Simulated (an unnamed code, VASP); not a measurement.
## HfO2 in two plane-wave programs

Aim: how closely do two programs agree when they are given the same cell, functional and k mesh? The cell is taken from a series of runs on this material, whose earlier steps may have relaxed, scaled, displaced or heated it; both programs get it as it stands.

Method: plane waves, with VASP 6.6.1 beside it; PBE, in the unnamed code.

### 1. The starting structure

The cell holds 3 atoms: 1 Hf and 2 O. Its edges and angles: a = 3.149 Å, b = 3.149 Å, c = 28.700 Å, α = 90.0°, β = 90.0°, γ = 120.0°. Vacuum lies along c.

Structure file:

```
Hf O
1.0
     3.14933    0.00000    0.00000
    -1.57466    2.72740    0.00000
     0.00000    0.00000   28.70000
Hf O
1 2
Cartesian
  0.0000 1.8183 10.0000
  1.5747 0.9091 11.1608
  1.5747 0.9091 8.8392
```

### 2. VASP: zone-centre phonons, PBE, pair 1

Second derivatives magnify differences that forces hide, and they need a tight electronic threshold.

Lines of VASP's logs that name or quote its potential files are left out.

The input, INCAR:

```
SYSTEM = HfO2
PREC = Accurate
ENCUT = 600
EDIFF = 1E-08
NELM = 120
ISMEAR = 0
SIGMA = 0.01
LREAL = .FALSE.
ALGO = Normal
GGA = PE
NBANDS = 17
LASPH = .TRUE.
LORBIT = 11
LWAVE = .FALSE.
LCHARG = .FALSE.
ISIF = 2
IBRION = 8
GGA_COMPAT = .FALSE.
EFERMI = MIDGAP
NELMDL = -8
KPAR = 2
```

The input, POSCAR:

```
HfO2
1.0
    3.1493265394      0.0000000000      0.0000000000
   -1.5746632697      2.7273967880      0.0000000000
    0.0000000000      0.0000000000     28.7000000000
Hf O
1 2
Direct
    0.3333333333      0.6666666667      0.3484320557
    0.6666666666      0.3333333334      0.3888785203
    0.6666666666      0.3333333334      0.3079855911
```

The input, KPOINTS:

```
Automatic mesh
0
Gamma
12 12 1
0 0 0
```

Potentials, in the order of the species: Hf_pv and O (PBE family, release 64).

Command:

```sh
mpirun -np 2 vasp_std
```

Numbers of over 12 decimals in the logs are rounded to 6 here.

The program printed:

```text
[banner, memory and clock lines left out]
running    2 mpi-ranks, on    1 nodes
 distrk:  each k-point on    1 cores,    2 groups
 distr:  one band on    1 cores,    1 groups

 POSCAR found type information on POSCAR HfO
 POSCAR found :  2 types and       3 ions
 LDA part: xc-table for (Slater+PW92), standard interpolation
 POSCAR, INCAR and KPOINTS ok, starting setup
 FFT: planning ... GRIDC
 FFT: planning ... GRID_SOFT
 FFT: planning ... GRID
 WAVECAR not read
 entering main loop
       N       E                     dE             d eps       ncg     rms          rms(c)
DAV:   1     0.151870866891E+03    0.15187E+03   -0.10847E+04   798   0.107E+03
DAV:   2    -0.121658888333E+02   -0.16404E+03   -0.15817E+03   924   0.219E+02
DAV:   3    -0.334403963396E+02   -0.21275E+02   -0.21199E+02   775   0.841E+01
DAV:   4    -0.338101925943E+02   -0.36980E+00   -0.36873E+00  1009   0.122E+01
DAV:   5    -0.338134556539E+02   -0.32631E-02   -0.32586E-02   868   0.110E+00
DAV:   6    -0.338135327721E+02   -0.77118E-04   -0.77086E-04   970   0.158E-01
DAV:   7    -0.338135355232E+02   -0.27511E-05   -0.27507E-05   874   0.272E-02
DAV:   8    -0.338135356403E+02   -0.11713E-06   -0.11707E-06   971   0.540E-03    0.471E+01
DAV:   9    -0.284120927878E+02    0.54014E+01   -0.26974E+01   719   0.351E+01    0.448E+01
DAV:  10    -0.281857104402E+02    0.22638E+00   -0.16892E+00   720   0.934E+00    0.327E+01
DAV:  11    -0.281503473745E+02    0.35363E-01   -0.42536E-01   831   0.584E+00    0.100E+01
DAV:  12    -0.281240392127E+02    0.26308E-01   -0.53795E-02   745   0.187E+00    0.122E+00
DAV:  13    -0.281240711691E+02   -0.31956E-04   -0.39684E-03   930   0.448E-01    0.516E-01
DAV:  14    -0.281240413159E+02    0.29853E-04   -0.14391E-04   868   0.833E-02    0.263E-01
[...]
DAV:  23    -0.281243497284E+02   -0.70957E-05   -0.33136E-07   822   0.134E-03    0.131E-04
DAV:  24    -0.281243505633E+02   -0.83486E-06   -0.79895E-09   777   0.284E-04    0.142E-04
DAV:  25    -0.281243522426E+02   -0.16793E-05   -0.44792E-08   756   0.501E-04    0.320E-04
DAV:  26    -0.281243523590E+02   -0.11642E-06   -0.35328E-10   754   0.105E-04    0.333E-05
DAV:  27    -0.281243525304E+02   -0.17141E-06   -0.77275E-10   675   0.116E-04    0.132E-05
DAV:  28    -0.281243525438E+02   -0.13385E-07    0.40046E-10   569   0.318E-05    0.187E-05
DAV:  29    -0.281243525610E+02   -0.17211E-07    0.33227E-10   531   0.429E-05    0.278E-06
DAV:  30    -0.281243525648E+02   -0.37708E-08    0.43401E-10   451   0.169E-05
   1 F= -.28124353E+02 E0= -.28124353E+02  d E =0.000000E+00
 Linear response reoptimize wavefunctions to high precision
DAV:   1    -0.281243525650E+02   -0.20236E-09    0.44221E-10   575   0.130E-05
DAV:   2    -0.281243525650E+02   -0.18190E-10    0.43754E-10   405   0.226E-06
 Linear response DOF=           4
 Linear response progress:
  Degree of freedom:   1/  4
       N       E                     dE             d eps       ncg     rms          rms(c)
RMM:   1    -0.217821087997E+00   -0.21782E+00    0.27664E+00  2933   0.103E+01
RMM:   2    -0.211682051391E+00    0.61390E-02   -0.26866E-02  3903   0.118E+00    0.102E+00
RMM:   3    -0.211200806817E+00    0.48124E-03   -0.79663E-04  4727   0.179E-01    0.575E-01
RMM:   4    -0.210432261140E+00    0.76855E-03   -0.81023E-05  5279   0.976E-02    0.191E-01
RMM:   5    -0.210200151333E+00    0.23211E-03   -0.23004E-04  5315   0.339E-02    0.239E-02
RMM:   6    -0.210206768721E+00   -0.66174E-05   -0.96385E-05  5272   0.116E-02    0.215E-02
RMM:   7    -0.210200507288E+00    0.62614E-05   -0.56450E-05  5866   0.310E-03    0.191E-02
RMM:   8    -0.210184285535E+00    0.16222E-04   -0.37575E-06  5195   0.228E-03    0.713E-03
RMM:   9    -0.210186353490E+00   -0.20680E-05   -0.11813E-05  5394   0.770E-04    0.228E-03
RMM:  10    -0.210185458419E+00    0.89507E-06   -0.29591E-06  5877   0.276E-04    0.111E-03
RMM:  11    -0.210185208876E+00    0.24954E-06   -0.12457E-06  5408   0.130E-04    0.677E-05
RMM:  12    -0.210185280860E+00   -0.71984E-07   -0.53154E-07  5712   0.644E-05    0.159E-04
RMM:  13    -0.210185284256E+00   -0.33965E-08   -0.25548E-07  5729   0.353E-05    0.526E-05
RMM:  14    -0.210185291458E+00   -0.72014E-08   -0.97286E-08  5259   0.241E-05    0.377E-05
 first order change of Fermi-energy  -0.69701E-04
 force on displaced ion       1 direction 1 : -11.693   0.001   0.000
 Linear response progress:
  Degree of freedom:   2/  4
       N       E                     dE             d eps       ncg     rms          rms(c)
RMM:   1    -0.315164404518E+00   -0.31516E+00    0.24133E+00   889   0.974E+00
RMM:   2    -0.305605759220E+00    0.95586E-02   -0.35755E-02   990   0.128E+00    0.539E-01
RMM:   3    -0.303364584182E+00    0.22412E-02   -0.24730E-03  1174   0.228E-01    0.314E-01
RMM:   4    -0.302198443484E+00    0.11661E-02   -0.12048E-03  1235   0.229E-01    0.196E-01
RMM:   5    -0.301838266925E+00    0.36018E-03   -0.48668E-04  1308   0.844E-02    0.133E-01
RMM:   6    -0.301584275173E+00    0.25399E-03   -0.19128E-04  1215   0.133E-01    0.288E-02
RMM:   7    -0.301663040093E+00   -0.78765E-04    0.18716E-05  1202   0.277E-02    0.234E-02
RMM:   8    -0.301707609790E+00   -0.44570E-04   -0.82875E-05  1198   0.137E-02    0.102E-02
RMM:   9    -0.301710416503E+00   -0.28067E-05   -0.13001E-04  1241   0.596E-03    0.369E-03
RMM:  10    -0.301689388818E+00    0.21028E-04    0.94933E-05  1236   0.889E-03    0.666E-03
RMM:  11    -0.301700409440E+00   -0.11021E-04   -0.21073E-05  1253   0.342E-03    0.306E-03
RMM:  12    -0.301697409470E+00    0.30000E-05   -0.15008E-05  1219   0.242E-03    0.191E-03
RMM:  13    -0.301698068793E+00   -0.65932E-06   -0.96216E-06  1263   0.967E-04    0.137E-03
RMM:  14    -0.301699357251E+00   -0.12885E-05   -0.49119E-06  1269   0.101E-03    0.772E-04
[...]
RMM:  20    -0.301698240390E+00   -0.37301E-07    0.17797E-07  1260   0.583E-05    0.116E-05
RMM:  21    -0.301698224284E+00    0.16106E-07    0.50211E-07  1222   0.385E-05    0.152E-05
RMM:  22    -0.301698213410E+00    0.10874E-07    0.24745E-07  1242   0.241E-05    0.329E-06
RMM:  23    -0.301698209282E+00    0.41274E-08    0.17008E-07  1182   0.202E-05    0.120E-06
RMM:  24    -0.301698206573E+00    0.27097E-08    0.12932E-07  1145   0.210E-05    0.127E-06
RMM:  25    -0.301698206493E+00    0.79207E-10    0.12366E-07   992   0.184E-05    0.177E-06
RMM:  26    -0.301698208039E+00   -0.15459E-08    0.11619E-07  1073   0.194E-05    0.203E-06
RMM:  27    -0.301698208480E+00   -0.44027E-09    0.66953E-08   862   0.181E-05    0.166E-07
 first order change of Fermi-energy   0.10381E-03
 force on displaced ion       1 direction 3 :   0.000  -0.000 -26.746
 Linear response progress:
  Degree of freedom:   3/  4
       N       E                     dE             d eps       ncg     rms          rms(c)
RMM:   1    -0.360869811150E+00   -0.36087E+00    0.30499E-01  5790   0.382E+00
RMM:   2    -0.357637187258E+00    0.32326E-02   -0.83544E-03  3837   0.622E-01    0.582E-01
RMM:   3    -0.358922198192E+00   -0.12850E-02   -0.73370E-04  3850   0.179E-01    0.350E-01
RMM:   4    -0.361267561602E+00   -0.23454E-02   -0.69181E-04  3752   0.182E-01    0.300E-02
RMM:   5    -0.360934678370E+00    0.33288E-03   -0.40761E-05  4159   0.362E-02    0.204E-02
RMM:   6    -0.360822816382E+00    0.11186E-03   -0.37366E-06  4306   0.127E-02    0.104E-02
RMM:   7    -0.360828567076E+00   -0.57507E-05   -0.49295E-07  4477   0.351E-03    0.616E-03
RMM:   8    -0.360827518721E+00    0.10484E-05   -0.95383E-07  4768   0.101E-03    0.407E-03
RMM:   9    -0.360830836840E+00   -0.33181E-05   -0.82014E-07  4615   0.671E-04    0.151E-03
RMM:  10    -0.360831740553E+00   -0.90371E-06   -0.36737E-07  4666   0.481E-04    0.229E-04
RMM:  11    -0.360830822310E+00    0.91824E-06   -0.42323E-07  4425   0.120E-04    0.657E-05
RMM:  12    -0.360830923166E+00   -0.10086E-06   -0.15659E-07  5012   0.483E-05    0.341E-05
RMM:  13    -0.360831011952E+00   -0.88786E-07   -0.94345E-08  4907   0.264E-05    0.170E-05
RMM:  14    -0.360830992782E+00    0.19169E-07    0.53025E-09  4713   0.212E-05    0.144E-05
RMM:  15    -0.360831010411E+00   -0.17628E-07    0.13456E-08  4411   0.192E-05    0.228E-06
RMM:  16    -0.360831008358E+00    0.20533E-08    0.14969E-08  3675   0.178E-05    0.932E-07
 first order change of Fermi-energy  -0.77167E-04
 force on displaced ion       2 direction 1 :  -1.529   0.005   0.002
 Linear response progress:
  Degree of freedom:   4/  4
       N       E                     dE             d eps       ncg     rms          rms(c)
RMM:   1    -0.406951348201E+00   -0.40695E+00    0.26954E-01  1394   0.371E+00
RMM:   2    -0.399366290636E+00    0.75851E-02   -0.83237E-03   952   0.605E-01    0.597E-01
RMM:   3    -0.399902801074E+00   -0.53651E-03   -0.13869E-03  1018   0.218E-01    0.433E-01
RMM:   4    -0.401491244482E+00   -0.15884E-02   -0.20738E-03  1080   0.253E-01    0.109E-01
RMM:   5    -0.401183756327E+00    0.30749E-03   -0.29731E-04  1006   0.102E-01    0.366E-02
RMM:   6    -0.400978725045E+00    0.20503E-03   -0.19875E-05  1095   0.262E-02    0.224E-02
RMM:   7    -0.400843112682E+00    0.13561E-03   -0.56240E-06  1106   0.140E-02    0.911E-03
RMM:   8    -0.400819480434E+00    0.23632E-04   -0.97166E-07  1088   0.395E-03    0.399E-03
RMM:   9    -0.400787947409E+00    0.31533E-04   -0.13956E-06  1097   0.316E-03    0.128E-03
RMM:  10    -0.400761838087E+00    0.26109E-04   -0.28943E-06  1159   0.472E-03    0.247E-03
RMM:  11    -0.400749382632E+00    0.12455E-04   -0.59544E-07  1144   0.181E-03    0.673E-04
RMM:  12    -0.400742295733E+00    0.70869E-05   -0.75809E-07  1182   0.121E-03    0.178E-04
RMM:  13    -0.400740312882E+00    0.19829E-05   -0.31891E-07  1216   0.964E-04    0.408E-04
RMM:  14    -0.400739198983E+00    0.11139E-05   -0.13592E-06  1197   0.417E-04    0.505E-05
RMM:  15    -0.400738482111E+00    0.71687E-06   -0.31115E-06  1211   0.214E-04    0.763E-05
RMM:  16    -0.400738001352E+00    0.48076E-06   -0.14736E-06  1215   0.154E-04    0.743E-05
RMM:  17    -0.400737792323E+00    0.20903E-06   -0.77763E-07  1202   0.125E-04    0.146E-05
RMM:  18    -0.400737740948E+00    0.51375E-07   -0.49292E-07  1199   0.756E-05    0.197E-05
RMM:  19    -0.400737704519E+00    0.36429E-07   -0.19500E-07  1151   0.721E-05    0.242E-06
RMM:  20    -0.400737692087E+00    0.12432E-07   -0.19605E-07  1101   0.293E-05    0.246E-06
RMM:  21    -0.400737677976E+00    0.14111E-07   -0.79542E-08  1083   0.295E-05    0.771E-07
RMM:  22    -0.400737673799E+00    0.41774E-08   -0.35585E-08  1039   0.197E-05    0.880E-07
 first order change of Fermi-energy  -0.24692E+01
 force on displaced ion       2 direction 3 :  -0.000  -0.000 -20.247
 Linear response finished
```

Hardware: 2 MPI ranks of Intel Xeon Platinum 8488C (Sapphire Rapids), shared host.

OUTCAR, selected parts (step 2):

```text
ion  position               nearest neighbor table
   1  0.333  0.667  0.348-   2 2.16   3 2.16   2 2.16   3 2.16   2 2.16   3 2.16
   2  0.667  0.333  0.389-   1 2.16   1 2.16   1 2.16
   3  0.667  0.333  0.308-   1 2.16   1 2.16   1 2.16

  LATTYP: Found a hexagonal cell.
 ALAT       =     3.1493265394
 C/A-ratio  =     9.1130594560

 Subroutine GETGRP returns: Found 12 space group operations
 (whereof  6 operations were pure point group operations)

The static configuration has the point symmetry C_3v.
 The point group associated with its full space group is D_3h.

 Found     19 irreducible k-points:

   k-points           NKPTS =     19   k-points in BZ     NKDIM =     19   number of bands    NBANDS=     17

   dimension x,y,z NGX =    28 NGY =   28 NGZ =  240
   dimension x,y,z NGXF=    56 NGYF=   56 NGZF=  480

   ENCUT  =  600.0 eV  44.10 Ry    6.64 a.u.   6.29  6.29 57.32*2*pi/ulx,y,z

   NELECT =      22.0000    total number of electrons

 k-points in reciprocal lattice and weights: Automatic mesh
   0.00000000  0.00000000  0.00000000       0.007
   0.08333333  0.00000000  0.00000000       0.042
   0.16666667 -0.00000000  0.00000000       0.042
   0.25000000 -0.00000000  0.00000000       0.042
   0.33333333 -0.00000000  0.00000000       0.042
   0.41666667 -0.00000000  0.00000000       0.042
   0.50000000 -0.00000000  0.00000000       0.021
   0.08333333  0.08333333  0.00000000       0.042
   0.16666667  0.08333333  0.00000000       0.083
[...]
0.33333333  0.25000000  0.00000000       0.083
   0.33333333  0.33333333  0.00000000       0.014

 average (electrostatic) potential at core
       1 -48.2000       2 -80.2586       3 -80.2586

  Total       -1.8209395     -1.8209395     -0.4345103      0.0000000      0.0000000      0.0000000
  in kB      -11.8347256    -11.8347256     -2.8239873      0.0000000      0.0000000      0.0000000
  external PRESSURE =      -8.8311462 kB  Pullay stress =       0.0000000 kB

  energy-cutoff  :      600.00
  volume of cell :      246.52
      direct lattice vectors                 reciprocal lattice vectors
     3.149326539  0.000000000  0.000000000     0.317528204  0.183324994  0.000000000
    -1.574663270  2.727396788  0.000000000     0.000000000  0.366649988  0.000000000
     0.000000000  0.000000000 28.700000000     0.000000000  0.000000000  0.034843206

 POSITION                                       TOTAL-FORCE (eV/Angst)
 -----------------------------------------------------------------------------------
     -0.00000      1.81826     10.00000        -0.000000      0.000000     -0.000000
      1.57466      0.90913     11.16081         0.000000     -0.000000     -0.151493
      1.57466      0.90913      8.83919        -0.000000     -0.000000      0.151493
 -----------------------------------------------------------------------------------
    total drift:                                0.000001     -0.000001     -0.000115

 Eigenvectors and eigenvalues of the dynamical matrix
 ----------------------------------------------------

   1 f  =   20.354424 THz   127.890615 2PiTHz  678.950487 cm-1    84.179094 meV
             X         Y         Z           dx          dy          dz
     -0.000000  1.818265 10.000000    -0.000000    0.000000    0.000000
      1.574663  0.909132 11.160814     0.000000   -0.000000   -0.707107
      1.574663  0.909132  8.839186    -0.000000   -0.000000    0.707107

   2 f  =   15.520287 THz    97.516841 2PiTHz  517.701056 cm-1    64.186722 meV
             X         Y         Z           dx          dy          dz
     -0.000000  1.818265 10.000000    -0.000000    0.000000    0.389915
      1.574663  0.909132 11.160814     0.000000   -0.000000   -0.651140
      1.574663  0.909132  8.839186    -0.000000   -0.000000   -0.651140

   3 f  =   10.259927 THz    64.465020 2PiTHz  342.234314 cm-1    42.431628 meV
             X         Y         Z           dx          dy          dz
     -0.000000  1.818265 10.000000     0.000001    0.389996   -0.000000
      1.574663  0.909132 11.160814    -0.000001   -0.651116    0.000000
      1.574663  0.909132  8.839186    -0.000001   -0.651116    0.000000

   4 f  =   10.259927 THz    64.465020 2PiTHz  342.234314 cm-1    42.431628 meV
             X         Y         Z           dx          dy          dz
     -0.000000  1.818265 10.000000    -0.389996    0.000001   -0.000000
      1.574663  0.909132 11.160814     0.651116   -0.000001   -0.000000
      1.574663  0.909132  8.839186     0.651116   -0.000001   -0.000000

   5 f/i=    0.000163 THz     0.001027 2PiTHz    0.005453 cm-1     0.000676 meV
             X         Y         Z           dx          dy          dz
     -0.000000  1.818265 10.000000    -0.000000   -0.000000    0.920851
      1.574663  0.909132 11.160814    -0.000000   -0.000000    0.275712
      1.574663  0.909132  8.839186    -0.000000   -0.000000    0.275712

   6 f/i=    0.001007 THz     0.006325 2PiTHz    0.033580 cm-1     0.004163 meV
             X         Y         Z           dx          dy          dz
     -0.000000  1.818265 10.000000    -0.429597    0.814463   -0.000000
      1.574663  0.909132 11.160814    -0.128657    0.243918   -0.000000
      1.574663  0.909132  8.839186    -0.128657    0.243918   -0.000000

   7 f/i=    0.001007 THz     0.006325 2PiTHz    0.033580 cm-1     0.004163 meV
             X         Y         Z           dx          dy          dz
     -0.000000  1.818265 10.000000    -0.814463   -0.429597   -0.000000
      1.574663  0.909132 11.160814    -0.243918   -0.128657   -0.000000
      1.574663  0.909132  8.839186    -0.243918   -0.128657   -0.000000

   8 f/i=    6.523131 THz    40.986043 2PiTHz  217.588242 cm-1    26.977492 meV
             X         Y         Z           dx          dy          dz
     -0.000000  1.818265 10.000000    -0.000000   -0.000000   -0.000000
      1.574663  0.909132 11.160814     0.707107   -0.000006   -0.000000
      1.574663  0.909132  8.839186    -0.707107    0.000006   -0.000000

   9 f/i=    6.523131 THz    40.986043 2PiTHz  217.588242 cm-1    26.977492 meV
             X         Y         Z           dx          dy          dz
     -0.000000  1.818265 10.000000    -0.000000    0.000000    0.000000
      1.574663  0.909132 11.160814    -0.000006   -0.707107    0.000000
      1.574663  0.909132  8.839186     0.000006    0.707107    0.000000

 ELASTIC MODULI CONTR FROM IONIC RELAXATION (kBar)
 Direction    XX          YY          ZZ          XY          YZ          ZX
 --------------------------------------------------------------------------------
 XX         -14.2704    -14.2668    -82.7665      0.0000      0.0000     -0.0000
 YY         -14.2668    -14.2704    -82.7665      0.0000      0.0000     -0.0000
 ZZ         -82.7665    -82.7665   -480.0959      0.0000      0.0000     -0.0000
 XY           0.0000      0.0000      0.0000     -0.0018     -0.0000      0.0000
 YZ           0.0000      0.0000      0.0000     -0.0000      0.0000     -0.0000
 ZX          -0.0000     -0.0000     -0.0000      0.0000     -0.0000     -0.0000
 --------------------------------------------------------------------------------
```

Harder data sets than Hf_pv exist (the GW ones), and pressures, volumes and forces can shift noticeably with them.

[end of part 1 of 2]

[Lines on the potential files, build, host, timing and source positions are cut from VASP's logs without a mark.]

[Logs are printed without paths, hosts, clocks, repeated set-up lines and the standing remarks that a program may print on its own settings, such as how far it seeks lower states.]

[Hosts, paths, dates, database ids (printed as entryN), source tags and the programs' standing remarks are cut or masked in the printed files.]

[VASP runs that did not converge can be left out without a line of their own.]
